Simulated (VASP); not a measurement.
Output of a VASP run:

### OSZICAR
```
...
DAV:  11    -0.422242945105E+02   -0.14238E-04   -0.21041E-06   740   0.135E-02    0.670E-04
DAV:  12    -0.422242913806E+02    0.31299E-05   -0.18244E-07   466   0.401E-03    0.527E-04
DAV:  13    -0.422242926760E+02   -0.12955E-05   -0.33434E-08   420   0.166E-03    0.187E-04
DAV:  14    -0.422242920761E+02    0.59998E-06   -0.93764E-09   418   0.954E-04
   7 F= -.42224292E+02 E0= -.42224292E+02  d E =-.757963E-02
       N       E                     dE             d eps       ncg     rms          rms(c)
DAV:   1    -0.424636659070E+02   -0.23937E+00   -0.20173E+01   878   0.463E+01    0.405E+00
DAV:   2    -0.423215221115E+02    0.14214E+00   -0.12863E+00  1016   0.132E+01    0.200E+00
DAV:   3    -0.422451640758E+02    0.76358E-01   -0.11478E-01  1019   0.430E+00    0.124E+00
DAV:   4    -0.422186307400E+02    0.26533E-01   -0.74785E-02  1110   0.324E+00    0.289E-01
DAV:   5    -0.422189866232E+02   -0.35588E-03   -0.14704E-02   848   0.124E+00    0.141E-01
DAV:   6    -0.422201285974E+02   -0.11420E-02   -0.52089E-03   840   0.738E-01    0.901E-02
DAV:   7    -0.422220368665E+02   -0.19083E-02   -0.15294E-03   825   0.401E-01    0.241E-02
DAV:   8    -0.422218858539E+02    0.15101E-03   -0.19303E-04   898   0.150E-01    0.209E-02
DAV:   9    -0.422220259055E+02   -0.14005E-03   -0.77530E-05   833   0.922E-02    0.120E-02
DAV:  10    -0.422219390237E+02    0.86882E-04   -0.67538E-05   824   0.764E-02    0.323E-03
DAV:  11    -0.422219751297E+02   -0.36106E-04   -0.11425E-05   892   0.308E-02    0.141E-03
DAV:  12    -0.422219644261E+02    0.10704E-04   -0.19530E-06   784   0.122E-02    0.158E-03
DAV:  13    -0.422219674123E+02   -0.29861E-05   -0.19877E-07   548   0.372E-03    0.984E-04
DAV:  14    -0.422219654377E+02    0.19746E-05   -0.89401E-08   434   0.257E-03    0.374E-04
DAV:  15    -0.422219665937E+02   -0.11561E-05   -0.29510E-08   414   0.150E-03    0.160E-04
DAV:  16    -0.422219665883E+02    0.54197E-08   -0.54218E-09   411   0.762E-04
   8 F= -.42221967E+02 E0= -.42221967E+02  d E =-.525414E-02
       N       E                     dE             d eps       ncg     rms          rms(c)
DAV:   1    -0.423555415397E+02   -0.13357E+00   -0.83842E+00   885   0.271E+01    0.239E+00
DAV:   2    -0.422531214931E+02    0.10242E+00   -0.51414E-01   966   0.825E+00    0.117E+00
DAV:   3    -0.422283047049E+02    0.24817E-01   -0.78980E-02  1024   0.379E+00    0.632E-01
DAV:   4    -0.422213148229E+02    0.69899E-02   -0.22163E-02  1062   0.166E+00    0.348E-01
DAV:   5    -0.422249901573E+02   -0.36753E-02   -0.35023E-03   838   0.652E-01    0.262E-01
DAV:   6    -0.422226420748E+02    0.23481E-02   -0.15864E-03   838   0.497E-01    0.974E-02
DAV:   7    -0.422247567802E+02   -0.21147E-02   -0.29330E-03   833   0.550E-01    0.428E-02
DAV:   8    -0.422250314867E+02   -0.27471E-03   -0.16851E-04   858   0.139E-01    0.291E-02
DAV:   9    -0.422249684149E+02    0.63072E-04   -0.36336E-05   917   0.588E-02    0.677E-03
DAV:  10    -0.422250401185E+02   -0.71704E-04   -0.61232E-05   828   0.675E-02    0.137E-02
DAV:  11    -0.422250257275E+02    0.14391E-04   -0.12788E-05   834   0.289E-02    0.678E-03
DAV:  12    -0.422250319974E+02   -0.62699E-05   -0.15230E-06   723   0.106E-02    0.511E-03
DAV:  13    -0.422250270974E+02    0.49000E-05   -0.12074E-06   685   0.896E-03    0.666E-04
DAV:  14    -0.422250284325E+02   -0.13351E-05   -0.15661E-07   433   0.319E-03    0.202E-03
DAV:  15    -0.422250286369E+02   -0.20447E-06   -0.40203E-08   413   0.198E-03
   9 F= -.42225029E+02 E0= -.42225029E+02  d E =-.831619E-02
```

**OUTCAR**
```
------------------------ aborting loop because EDIFF is reached ----------------------------------------
  FORCE on cell =-STRESS in cart. coord.  units (eV):
  Direction    XX          YY          ZZ          XY          YZ          ZX
  --------------------------------------------------------------------------------------
  Total        0.0501345      0.0501345      0.0084012     -0.0000000     -0.0000000      0.0000000
  in kB        1.1062298      1.1062300      0.1853740     -0.0000000     -0.0000000      0.0000000
  external PRESSURE =       0.7992780 kB  Pullay stress =       0.0000000 kB
  volume of cell :       72.61
      direct lattice vectors                 reciprocal lattice vectors
     1.835946055 -3.179952128  0.000000000     0.272339157 -0.157235071  0.000000000
     1.835946055  3.179952128 -0.000000000     0.272339157  0.157235071  0.000000000
    -0.000000000 -0.000000000  6.218582809     0.000000000  0.000000000  0.160808343
 POSITION                                       TOTAL-FORCE (eV/Angst)
 -----------------------------------------------------------------------------------
      0.00000      0.00000     -0.00000         0.000000      0.000000     -0.000000
      1.83595      1.05999      1.46141         0.000000      0.000000      0.002467
      1.83595     -1.05999      4.75718        -0.000000     -0.000000     -0.002467
 -----------------------------------------------------------------------------------
    total drift:                               -0.000000      0.000000      0.000000
  FREE ENERGIE OF THE ION-ELECTRON SYSTEM (eV)
  ---------------------------------------------------
  free  energy   TOTEN  =       -42.2250286369 eV

  energy  without entropy=      -42.2250286369  energy(sigma->0) =      -42.22502864

 reached required accuracy - stopping structural energy minimisation
```
(Selected blocks of OUTCAR.)

### POSCAR
```
SnS2
1
    1.8298625376    -3.1694151644     0.0000000000
    1.8298625376     3.1694151644    -0.0000000000
    0.0000000000    -0.0000000000     5.9077691444
Sn S
1 2
Direct
  0.0000000000   0.0000000000   0.0000000000
  0.3333330000   0.6666670000   0.2487029592
  0.6666670000   0.3333330000   0.7512970408
```

Write an INCAR and KPOINTS that could have produced this output.

Several could match; the one computed here: the input of the run itself, r2SCAN meta-GGA, plane waves, VASP's PBE PAW potentials (set 64).

### INCAR
```
ISIF = 3   ! ions, shape and volume
LMIXTAU = .TRUE.
IBRION = 2   ! conjugate gradients
NELM = 100   ! most electronic steps
ENCUT = 400   ! plane-wave cut-off (eV)
ALGO = Normal
SYSTEM = SnS2
EDIFF = 1E-6
EDIFFG = -0.02   ! ionic stop
PREC = Accurate
SIGMA = 0.05
LASPH = .TRUE.
LWAVE = .FALSE.
METAGGA = R2SCAN
LCHARG = .FALSE.
LMAXMIX = 4   ! l cut-off of mixed one-centre charges
NSW = 60
ISMEAR = 0   ! Gaussian
LREAL = .FALSE.   ! projection in real space or not
```

KPOINTS:
```
Automatic mesh
0
Gamma
6 6 4
0 0 0
```

POTCAR, in this order: Sn_d S (PBE.64 set). Program: vasp_std.

Energy and stress use the plane-wave basis of the starting cell.

The compound is SnS2 in the 1T layered structure. This run relaxes it. Symmetry was kept, so distortions that lower it aren't found. The start is the result of an earlier pass.
